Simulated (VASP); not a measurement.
Calculation: PBEsol GGA, VASP's PBE PAW potentials (set 64) (plane waves; VASP 6.6.1).

VASP ran on this input.

**INCAR**
```
# general
SYSTEM   =  NaSn2Pd3
PREC     =  Accurate
ENCUT    =  300
LREAL    =  .False.   # projection in real space or not
LASPH    =  .True.   # aspherical one-centre terms

# electronic loop
EDIFF    =  1E-6
NELM     =  100   # most electronic steps
ALGO     =  Normal
LMAXMIX  =  4   # l cut-off of mixed one-centre charges

# smearing
ISMEAR   =  0   # Gaussian
SIGMA    =  0.05

# functional
GGA      =  PS

# ions
ISIF     =  2

# output
LWAVE    =  .False.
LCHARG   =  .False.
```

### POSCAR
```
NaSn2Pd3
1
    5.8882640000     0.0000000000     0.0000000000
   -2.9441320000     5.0993860000     0.0000000000
    0.0000000000     0.0000000000     4.3489680000
Na Sn Pd
1 2 3
Direct
  0.0000000000   0.0000000000   0.1926300000
  0.6666670000   0.3333330000   0.4961500000
  0.3333330000   0.6666670000   0.4961500000
  0.0000000000   0.5000000000   0.9950200000
  0.5000000000   0.0000000000   0.9950200000
  0.5000000000   0.5000000000   0.9950200000
```

File KPOINTS:
```
Regular mesh
0
Gamma
 2 2 2
0 0 0
```

POTCAR, in this order: Na_pv Sn_d Pd (PBE.64 set). Program: vasp_std.

What VASP printed:

**OSZICAR**
```
       N       E                     dE             d eps       ncg     rms          rms(c)
DAV:   1     0.544535154758E+03    0.54454E+03   -0.23033E+04   327   0.162E+03
DAV:   2     0.324375050764E+02   -0.51210E+03   -0.48589E+03   333   0.467E+02
DAV:   3    -0.296886646186E+02   -0.62126E+02   -0.60216E+02   348   0.158E+02
DAV:   4    -0.318501486159E+02   -0.21615E+01   -0.21548E+01   377   0.319E+01
DAV:   5    -0.319113359427E+02   -0.61187E-01   -0.61185E-01   411   0.512E+00    0.866E+00
DAV:   6    -0.313365893460E+02    0.57475E+00   -0.22561E+00   340   0.969E+00    0.369E+00
DAV:   7    -0.312111060786E+02    0.12548E+00   -0.39090E-01   349   0.457E+00    0.252E+00
DAV:   8    -0.311508862990E+02    0.60220E-01   -0.16174E-01   355   0.278E+00    0.328E-01
DAV:   9    -0.311494690688E+02    0.14172E-02   -0.11811E-02   395   0.956E-01    0.142E-01
DAV:  10    -0.311495602816E+02   -0.91213E-04   -0.97707E-04   387   0.203E-01    0.543E-02
DAV:  11    -0.311496455842E+02   -0.85303E-04   -0.17809E-04   340   0.989E-02    0.174E-02
DAV:  12    -0.311496520103E+02   -0.64261E-05   -0.16265E-05   355   0.278E-02    0.610E-03
DAV:  13    -0.311496536749E+02   -0.16646E-05   -0.36692E-06   307   0.113E-02    0.145E-03
DAV:  14    -0.311496537183E+02   -0.43470E-07   -0.25613E-07   219   0.323E-03
   1 F= -.31149654E+02 E0= -.31144801E+02  d E =-.970640E-02
```

**OUTCAR**
```
------------------------ aborting loop because EDIFF is reached ----------------------------------------
  FORCE on cell =-STRESS in cart. coord.  units (eV):
  Direction    XX          YY          ZZ          XY          YZ          ZX
  --------------------------------------------------------------------------------------
  Total       -5.2415710     -5.2415705    -10.9143837      0.0000000     -0.0000000      0.0000000
  in kB      -64.3103214    -64.3103161   -133.9116701      0.0000000     -0.0000000      0.0000000
  external PRESSURE =     -87.5107692 kB  Pullay stress =       0.0000000 kB
  volume of cell :      130.58
      direct lattice vectors                 reciprocal lattice vectors
     5.888264000  0.000000000  0.000000000     0.169829342  0.098051020  0.000000000
    -2.944132000  5.099386000  0.000000000     0.000000000  0.196102041  0.000000000
     0.000000000  0.000000000  4.348968000     0.000000000  0.000000000  0.229939609
 POSITION                                       TOTAL-FORCE (eV/Angst)
 -----------------------------------------------------------------------------------
      0.00000      0.00000      0.83774        -0.000000     -0.000000      0.037354
      2.94413      1.69979      2.15774        -0.000000      0.000000      0.004136
     -0.00000      3.39959      2.15774         0.000000     -0.000000      0.004136
     -1.47207      2.54969      4.32731        -0.000000     -0.000000     -0.015209
      2.94413      0.00000      4.32731        -0.000000     -0.000000     -0.015209
      1.47207      2.54969      4.32731        -0.000000     -0.000000     -0.015209
 -----------------------------------------------------------------------------------
    total drift:                                0.000000      0.000000     -0.002097
  FREE ENERGIE OF THE ION-ELECTRON SYSTEM (eV)
  ---------------------------------------------------
  free  energy   TOTEN  =       -31.1496537183 eV

  energy  without entropy=      -31.1399473195  energy(sigma->0) =      -31.14480052
```
(Selected blocks of OUTCAR.)

At this cut-off the stress carries a Pulay error, which pulls relaxed volumes low.

The structure comes from a computed database's NaSn2Pd3 entry (P6mm); how it stands against other phases isn't given here. The cell was not relaxed at this level. The k-mesh is coarse (spacing up to 0.72 per Å, 2π included), so the numbers may not be converged in it. The run is one of a series of settings (KPOINTS 2×2×2 Γ-centred mesh against the base run), some of them coarse on purpose. The electron count is odd and the run is not spin-polarised, which forces a metal.
